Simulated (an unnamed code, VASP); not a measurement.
TiGaH4 in VASP and in the unnamed code

The input INCAR:

```
PREC = Accurate
ENCUT = 520
EDIFF = 1E-6
ISMEAR = -1
SIGMA = 0.0457
LREAL = F
LASPH = T
NELM = 80
ALGO = Fast
ISIF = 2
LWAVE = F
LCHARG = F
GGA = PE
NBANDS = 41
```

Contents of KPOINTS:

```
regular mesh
0
Gamma
  7 7 5
```

Contents of POSCAR:

```
TiGaH4
1.0
    3.4093130000      3.1343560000      0.0000000000
    3.4093130000     -3.1343560000      0.0000000000
    0.0000000000      0.0000000000     -6.8396900000
H Ti Ga
8 2 2
Direct
    0.1744000000      0.1998000000      0.7500000000
    0.8256000000      0.8002000000      0.2500000000
    0.1998000000      0.1744000000      0.2500000000
    0.8002000000      0.8256000000      0.7500000000
    0.6911000000      0.3089000000      0.5720000000
    0.3089000000      0.6911000000      0.0720000000
    0.3089000000      0.6911000000      0.4280000000
    0.6911000000      0.3089000000      0.9280000000
    0.3534000000      0.6466000000      0.7500000000
    0.6466000000      0.3534000000      0.2500000000
    0.8390000000      0.1610000000      0.7500000000
    0.1610000000      0.8390000000      0.2500000000
```

Input for the unnamed code:

```yaml
crystal:
  lattice:
    - [3.409313, 3.134356, 0.0]
    - [3.409313, -3.134356, 0.0]
    - [0.0, 0.0, -6.83969]
  atoms:
    - { symbol: H, position: [0.1744, 0.1998, 0.75] }
    - { symbol: H, position: [0.8256, 0.8002, 0.25] }
    - { symbol: H, position: [0.1998, 0.1744, 0.25] }
    - { symbol: H, position: [0.8002, 0.8256, 0.75] }
    - { symbol: H, position: [0.6911, 0.3089, 0.572] }
    - { symbol: H, position: [0.3089, 0.6911, 0.072] }
    - { symbol: H, position: [0.3089, 0.6911, 0.428] }
    - { symbol: H, position: [0.6911, 0.3089, 0.928] }
    - { symbol: Ti, position: [0.3534, 0.6466, 0.75] }
    - { symbol: Ti, position: [0.6466, 0.3534, 0.25] }
    - { symbol: Ga, position: [0.839, 0.161, 0.75] }
    - { symbol: Ga, position: [0.161, 0.839, 0.25] }
  symmetry: { tolerance: 0.0003 }
kpoints:
  mp_grid: { grid: [7, 7, 5], shift: [0, 0, 0] }
  band_path:
    path:
      - [0.0, 0.0, 0.0]
      - [0.5, 0.5, 0.0]
      - [0.53869834, 0.46130166, 0.0]
      - [0.46130166, -0.46130166, 0.0]
      - [0.0, 0.0, 0.0]
      - [0.0, 0.0, -0.5]
      - [0.46130166, -0.46130166, -0.5]
      - [0.53869834, 0.46130166, -0.5]
      - [0.5, 0.5, -0.5]
      - [0.5, 0.5, 0.0]
      - [0.0, 0.0, 0.0]
    npoints: 6
magnetization:
  spin_polarized: false
scf:
  occupations: { method: fermi_dirac, width: 0.0457 }
  lower_state_search: "off"
  max_iter: 200
hamiltonian:
  pseudopotentials: { kind: paw }
  xc: pbe
basis:
  ecutwfc: 420
  fft_grid_basis: typed
output:
  forces: true
  stress: true
  eigenvalues: true
  bader: true
  populations: true
  elf: true
  write_potential: true
  volumetric_format: npy
  dos:
    e_range: [-12, 8]
    de: 0.05
    projected: { site_lists: { Ga: [Ga], H: [H], Ti: [Ti] } }
checkpoint:
  read: saved_state
```

The cell was built by a generator and needn't be a form met in nature.

Alike in both runs: task single point; functional PBE; k mesh 7 × 7 × 5; occupations fermi-dirac, width 0.0457 eV; no spin polarisation.

|  | VASP | unnamed code |
| --- | --- | --- |
| version | VASP 6.6.1 | unnamed code |
| potentials or method | VASP PAW PBE potentials, release 64 (H, Ti_sv, Ga_d) | PAW plane waves |
| plane-wave cutoff (eV) | 520 | 420 |
| valence electrons in the cell | 58 | 58 |

```csv
,VASP,unnamed code,unnamed code less VASP
pressure (GPa),-4.0,-3.8,+0.13
largest component of the traceless stress (GPa),1.31,1.30,-0.012
rms of the force components (eV/Å),0.814,0.824,+0.0101
```

Atom by atom the forces differ by 0.010 eV/Å (rms over components). With one functional, cell and mesh, what is left measures potentials, basis and numerics.

Caveats: forces of over 1 eV/Å show positions far from the minimum, so gaps and moduli don't describe the material at rest.
